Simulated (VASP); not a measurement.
These are PBE GGA, VASP's PBE PAW potentials (set 64) (plane waves; VASP) values and carry that method's errors.

VASP input:

File POSCAR:
```
Ni16HO
4.97230
  0.9999999144   0.0000000000   0.0000000000
  0.0000000000   0.9999999144   0.0000000000
  0.0000000000   0.0000000000   3.8730161539
Ni O H
16 1 1
Cart
  0.2502695521   0.2502695521   1.4110177398
  0.7497303624   0.2502695521   1.4110177398
  0.2502695521   0.7497303624   1.4110177398
  0.7497303624   0.7497303624   1.4110177398
  0.9999999144   0.9999999144   1.7560254169
  0.4999999572   0.9999999144   1.7545458833
  0.9999999144   0.4999999572   1.7545458833
  0.4999999572   0.4999999572   1.7549200984
  0.2490693562   0.2490693562   2.1180567727
  0.7509305583   0.2490693562   2.1180567727
  0.2490693562   0.7509305583   2.1180567727
  0.7509305583   0.7509305583   2.1180567727
  0.9999999144   0.9999999144   2.4835712644
  0.4999999572   0.9999999144   2.4618504835
  0.9999999144   0.4999999572   2.4618504835
  0.4999999572   0.4999999572   2.4582674160
  0.9999999144   0.9999999144   2.8411916785
  0.9999999144   0.9999999144   3.0349565875
```

File KPOINTS:
```
Automatic mesh
0
Gamma
5 5 1
0 0 0
```

### INCAR
```
ALGO = Normal
DIPOL = 0.5 0.5 0.5
EDIFF = 1E-6
ENCUT = 400
GGA = PE
IDIPOL = 3
ISMEAR = 1
ISPIN = 2
LASPH = .True.
LCHARG = .False.
LDIPOL = .True.
LMAXMIX = 4
LORBIT = 11
LREAL = .False.
LVHAR = .True.
LWAVE = .False.
MAGMOM = 16*0.8 2*0.0
NELM = 100
NELMIN = 4
PREC = Normal
SIGMA = 0.1
SYSTEM = Ni16HO
```

POTCAR, in this order: Ni O H (PBE.64 set). Program: vasp_std. Read from the step before: WAVECAR.

The resulting files:

### OSZICAR
```
       N       E                     dE             d eps       ncg     rms          rms(c)
DAV:   1    -0.908066830316E+02   -0.90807E+02   -0.16188E-04  2396   0.149E-01    0.200E-01
DAV:   2    -0.908577378527E+02   -0.51055E-01   -0.93117E-02  3242   0.383E+00    0.483E+00
DAV:   3    -0.908043638858E+02    0.53374E-01   -0.11348E-01  3082   0.362E+00    0.205E-01
DAV:   4    -0.908065146214E+02   -0.21507E-02   -0.81512E-04  3186   0.412E-01    0.224E-01
DAV:   5    -0.908066076995E+02   -0.93078E-04   -0.44216E-04  2764   0.292E-01    0.131E-01
DAV:   6    -0.908065795136E+02    0.28186E-04   -0.11104E-04  2692   0.148E-01    0.292E-02
DAV:   7    -0.908065860006E+02   -0.64871E-05   -0.16608E-05  2822   0.485E-02    0.211E-02
DAV:   8    -0.908065849714E+02    0.10292E-05   -0.53390E-06  2536   0.333E-02    0.458E-03
DAV:   9    -0.908065852492E+02   -0.27781E-06   -0.89000E-07  1528   0.126E-02
   1 F= -.90806585E+02 E0= -.90807194E+02  d E =0.182663E-02  mag=    11.9614
```

### OUTCAR
```
------------------------ aborting loop because EDIFF is reached ----------------------------------------
  FORCE on cell =-STRESS in cart. coord.  units (eV):
  Direction    XX          YY          ZZ          XY          YZ          ZX
  --------------------------------------------------------------------------------------
  Total       -7.2577347     -7.2577347     -3.2006639      0.0000000      0.0000000      0.0000000
  in kB      -24.4225196    -24.4225196    -10.7703409      0.0000000      0.0000000      0.0000000
  external PRESSURE =     -19.8717934 kB  Pullay stress =       0.0000000 kB
  volume of cell :      476.13
      direct lattice vectors                 reciprocal lattice vectors
     4.972299575  0.000000000  0.000000000     0.201114190  0.000000000  0.000000000
     0.000000000  4.972299575  0.000000000     0.000000000  0.201114190  0.000000000
     0.000000000  0.000000000 19.257798222     0.000000000  0.000000000  0.051927016
 POSITION                                       TOTAL-FORCE (eV/Angst)
 -----------------------------------------------------------------------------------
      1.24442      1.24442      7.01600         0.002095      0.002095      0.065065
      3.72788      1.24442      7.01600        -0.002095      0.002095      0.065065
      1.24442      3.72788      7.01600         0.002095     -0.002095      0.065065
      3.72788      3.72788      7.01600        -0.002095     -0.002095      0.065065
      0.00000      0.00000      8.73149        -0.000000      0.000000      0.051012
      2.48615      0.00000      8.72413         0.000000      0.000000      0.046029
      0.00000      2.48615      8.72413        -0.000000      0.000000      0.046029
      2.48615      2.48615      8.72599         0.000000      0.000000      0.076408
      1.23845      1.23845     10.53161        -0.041227     -0.041227     -0.016740
      3.73385      1.23845     10.53161         0.041227     -0.041227     -0.016740
      1.23845      3.73385     10.53161        -0.041227      0.041227     -0.016740
      3.73385      3.73385     10.53161         0.041227      0.041227     -0.016740
      0.00000      0.00000     12.34906         0.000000      0.000000     -0.070252
      2.48615      0.00000     12.24106         0.000000      0.000000     -0.106866
      0.00000      2.48615     12.24106         0.000000     -0.000000     -0.106866
      2.48615      2.48615     12.22324         0.000000      0.000000     -0.176161
      0.00000      0.00000     14.12726         0.000000      0.000000     -0.051214
      0.00000      0.00000     15.09071         0.000000      0.000000      0.098583
 -----------------------------------------------------------------------------------
    total drift:                                0.000000      0.000000      0.007595
  FREE ENERGIE OF THE ION-ELECTRON SYSTEM (eV)
  ---------------------------------------------------
  free  energy   TOTEN  =       -90.8065852492 eV

  energy  without entropy=      -90.8084118830  energy(sigma->0) =      -90.80719413

 total charge

# of ion       s       p       d       tot
------------------------------------------
    1        0.480   0.351   8.316   9.146
    2        0.480   0.351   8.316   9.146
    3        0.480   0.351   8.316   9.146
    4        0.480   0.351   8.316   9.146
    5        0.497   0.501   8.305   9.303
    6        0.497   0.499   8.305   9.302
    7        0.497   0.499   8.305   9.302
    8        0.496   0.501   8.301   9.298
    9        0.495   0.499   8.298   9.292
   10        0.495   0.499   8.298   9.292
   11        0.495   0.499   8.298   9.292
   12        0.495   0.499   8.298   9.292
   13        0.471   0.506   8.288   9.265
   14        0.458   0.338   8.337   9.133
   15        0.458   0.338   8.337   9.133
   16        0.488   0.346   8.332   9.165
   17        1.571   3.538   0.000   5.108
   18        0.616   0.124   0.000   0.739
--------------------------------------------------
tot          9.946  10.592 132.963 153.501

 magnetization (x)

# of ion       s       p       d       tot
------------------------------------------
    1       -0.001  -0.018   0.787   0.768
    2       -0.001  -0.018   0.787   0.768
    3       -0.001  -0.018   0.787   0.768
    4       -0.001  -0.018   0.787   0.768
    5       -0.006  -0.025   0.733   0.702
    6       -0.006  -0.025   0.752   0.721
    7       -0.006  -0.025   0.752   0.721
    8       -0.006  -0.025   0.763   0.733
    9       -0.005  -0.024   0.760   0.731
   10       -0.005  -0.024   0.760   0.731
   11       -0.005  -0.024   0.760   0.731
   12       -0.005  -0.024   0.760   0.731
   13       -0.007  -0.009   0.864   0.848
   14       -0.001  -0.016   0.795   0.778
   15       -0.001  -0.016   0.795   0.778
   16        0.000  -0.020   0.773   0.754
   17        0.008   0.117   0.000   0.125
   18        0.006   0.002   0.000   0.007
--------------------------------------------------
tot         -0.045  -0.210  12.416  12.161
```
(Selected blocks of OUTCAR.)

This is a static run at fixed geometry: the electronic loop converged, but forces of up to 0.18 eV/Å remain on the atoms.  At this cut-off the stress carries a Pulay error, which pulls relaxed volumes low. The moments were started parallel, and other spin orders were not tried in this run.

The cell is a thin slab with vacuum, built from Ni (fcc): (100) face, OH adsorbed upright on top of a Ni atom. The fourfold symmetry leaves no sideways force on the OH, so this run does not test whether it would tilt or move to another site.
